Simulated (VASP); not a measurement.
Method: PBEsol GGA, VASP's PBE PAW potentials (set 64) (plane waves; VASP).

The input files of a VASP run:

**INCAR**
```
! general
SYSTEM  = MgSe
PREC    = Accurate
ENCUT   = 500
LREAL   = .FALSE.
LASPH   = .TRUE.

! electronic loop
EDIFF   = 1E-6
NELM    = 100
ALGO    = Normal
LMAXMIX = 4

! smearing
ISMEAR  = 0
SIGMA   = 0.05

! functional
GGA     = PS

! ions
IBRION  = 2
NSW     = 40
ISIF    = 3
EDIFFG  = -0.02
PSTRESS = 200

! output
LWAVE   = .FALSE.
LCHARG  = .FALSE.
```

POSCAR:
```
MgSe
1.0
  0.0000000000   2.5481978420   2.5481978420
  2.5481978420   0.0000000000   2.5481978420
  2.5481978420   2.5481978420   0.0000000000
Mg Se
1 1
Direct
  0.0000000000   0.0000000000   0.0000000000
  0.5000000000   0.5000000000   0.5000000000
```

### KPOINTS
```
Automatic mesh
0
Gamma
9 9 9
0 0 0
```

POTCAR, in this order: Mg Se (PBE.64 set). Program: vasp_std.

The resulting files:

**OUTCAR**
```
 ion  position               nearest neighbor table
   1  0.000  0.000  0.000-   2 2.55   2 2.55   2 2.55   2 2.55   2 2.55   2 2.55
   2  0.500  0.500  0.500-   1 2.55   1 2.55   1 2.55   1 2.55   1 2.55   1 2.55
  LATTYP: Found a face centered cubic cell.
 ALAT       =     5.0963956840
 Subroutine PRICEL returns:
 Original cell was already a primitive cell.
 Subroutine GETGRP returns: Found 48 space group operations
The static configuration has the point symmetry O_h .
The dynamic configuration has the point symmetry O_h .
 Subroutine INISYM returns: Found 48 space group operations
 Subroutine IBZKPT returns following result:
 Found     35 irreducible k-points:

 Following reciprocal coordinates:
            Coordinates               Weight
  0.000000  0.000000  0.000000      1.000000
  0.111111  0.000000  0.000000      8.000000
  0.222222  0.000000  0.000000      8.000000
  0.333333  0.000000  0.000000      8.000000
  0.444444  0.000000  0.000000      8.000000
  0.111111  0.111111  0.000000      6.000000
  0.222222  0.111111  0.000000     24.000000
  0.333333  0.111111  0.000000     24.000000
  0.444444  0.111111  0.000000     24.000000
 -0.444444  0.111111  0.000000     24.000000
 -0.333333  0.111111  0.000000     24.000000
 -0.222222  0.111111  0.000000     24.000000
 -0.111111  0.111111  0.000000     12.000000
  0.222222  0.222222  0.000000      6.000000
  0.333333  0.222222  0.000000     24.000000
  0.444444  0.222222  0.000000     24.000000
 -0.444444  0.222222  0.000000     24.000000
 -0.333333  0.222222  0.000000     24.000000
 -0.222222  0.222222  0.000000     12.000000
  0.333333  0.333333  0.000000      6.000000
  0.444444  0.333333  0.000000     24.000000
 -0.444444  0.333333  0.000000     24.000000
 -0.333333  0.333333  0.000000     12.000000
  0.444444  0.444444  0.000000      6.000000
 -0.444444  0.444444  0.000000     12.000000
  0.333333  0.222222  0.111111     24.000000
  0.444444  0.222222  0.111111     48.000000
 -0.444444  0.222222  0.111111     48.000000
  0.444444  0.333333  0.111111     24.000000
 -0.444444  0.333333  0.111111     48.000000
 -0.333333  0.333333  0.111111     48.000000
 -0.222222  0.333333  0.111111     24.000000
 -0.444444  0.444444  0.111111     24.000000
 -0.333333  0.444444  0.111111     24.000000
 -0.333333  0.444444  0.222222     24.000000
   k-points           NKPTS =     35   k-points in BZ     NKDIM =     35   number of bands    NBANDS=      8
   number of dos      NEDOS =    301   number of ions     NIONS =      2
   total plane-waves  NPLWV =  21952
   dimension x,y,z NGX =    28 NGY =   28 NGZ =   28
   dimension x,y,z NGXF=    56 NGYF=   56 NGZF=   56
   ions per type =               1   1
   PREC   = accura    normal or accurate (medium, high low for compatibility)
   ISTART =      0    job   : 0-new  1-cont  2-samecut
   ICHARG =      2    charge: 1-file 2-atom 10-const
   ISPIN  =      1    spin polarized calculation?
   LNONCOLLINEAR =      F non collinear calculations
   LSORBIT =      F    spin-orbit coupling
   INIWAV =      1    electr: 0-lowe 1-rand  2-diag
   ENCUT  =  500.0 eV  36.75 Ry    6.06 a.u.   6.57  6.57  6.57*2*pi/ulx,y,z
   NELM   =    100;   NELMIN=  2; NELMDL= -5     # of ELM steps
   EDIFF  = 0.1E-05   stopping-criterion for ELM
   LREAL  =      F    real-space projection
   NLSPLINE    = F    spline interpolate recip. space projectors
   LMAXMIX     =    4 max onsite mixed and CHGCAR
   VOSKOWN=      0    Vosko Wilk Nusair interpolation
   EDIFFG = -.2E-01   stopping-criterion for IOM
   NSW    =     40    number of steps for IOM
   NBLOCK =      1;   KBLOCK =     40    inner block; outer block
   IBRION =      2    ionic relax: 0-MD 1-quasi-New 2-CG
...
```

OSZICAR:
```
       N       E                     dE             d eps       ncg     rms          rms(c)
DAV:   1     0.230317159620E+02    0.23032E+02   -0.36568E+03   600   0.797E+02
DAV:   2    -0.715410895121E+01   -0.30186E+02   -0.28878E+02   744   0.103E+02
DAV:   3    -0.797723427100E+01   -0.82313E+00   -0.82313E+00   696   0.230E+01
DAV:   4    -0.797934618575E+01   -0.21119E-02   -0.21119E-02   888   0.134E+00
DAV:   5    -0.797934751270E+01   -0.13269E-05   -0.13269E-05   744   0.247E-02    0.343E+00
DAV:   6    -0.776929580810E+01    0.21005E+00   -0.36777E-01   576   0.305E+00    0.225E+00
DAV:   7    -0.772516308982E+01    0.44133E-01   -0.19351E-01   704   0.229E+00    0.970E-01
DAV:   8    -0.772375756623E+01    0.14055E-02   -0.47716E-03   616   0.501E-01    0.184E-01
DAV:   9    -0.772375018632E+01    0.73799E-05   -0.55015E-05   808   0.681E-02    0.107E-01
DAV:  10    -0.772375153457E+01   -0.13482E-05   -0.43366E-05   672   0.368E-02    0.281E-02
DAV:  11    -0.772375000613E+01    0.15284E-05   -0.73485E-06   632   0.147E-02    0.427E-03
DAV:  12    -0.772375003284E+01   -0.26706E-07   -0.12471E-07   360   0.298E-03
   1 F= -.35928105E+01 E0= -.35928105E+01  d E =-.359281E+01
```

### OUTCAR
```
------------------------ aborting loop because EDIFF is reached ----------------------------------------
  FORCE on cell =-STRESS in cart. coord.  units (eV):
  Direction    XX          YY          ZZ          XY          YZ          ZX
  --------------------------------------------------------------------------------------
  Total        4.0939796      4.0939796      4.0939796     -0.0000000      0.0000000      0.0000000
  in kB      198.2105776    198.2105776    198.2105776     -0.0000000      0.0000000      0.0000000
  external PRESSURE =      -1.7894224 kB  Pullay stress =     200.0000000 kB
  volume of cell :       33.09
      direct lattice vectors                 reciprocal lattice vectors
     0.000000000  2.548197842  2.548197842    -0.196217104  0.196217104  0.196217104
     2.548197842  0.000000000  2.548197842     0.196217104 -0.196217104  0.196217104
     2.548197842  2.548197842  0.000000000     0.196217104  0.196217104 -0.196217104
 POSITION                                       TOTAL-FORCE (eV/Angst)
 -----------------------------------------------------------------------------------
      0.00000      0.00000      0.00000         0.000000     -0.000000      0.000000
      2.54820      2.54820      2.54820        -0.000000      0.000000      0.000000
 -----------------------------------------------------------------------------------
    total drift:                                0.000000      0.000000      0.000000
  FREE ENERGIE OF THE ION-ELECTRON SYSTEM (eV)
  ---------------------------------------------------
  free  energy   TOTEN  =        -7.7237500328 eV

  energy  without entropy=       -7.7237500328  energy(sigma->0) =       -7.72375003
  enthalpy is  TOTEN    =        -3.5928104839 eV   P V=        4.1309395490

 reached required accuracy - stopping structural energy minimisation
```
(Selected blocks of OUTCAR.)

The compound is MgSe in the rock salt structure. It was relaxed first under an external pressure of 20 GPa.
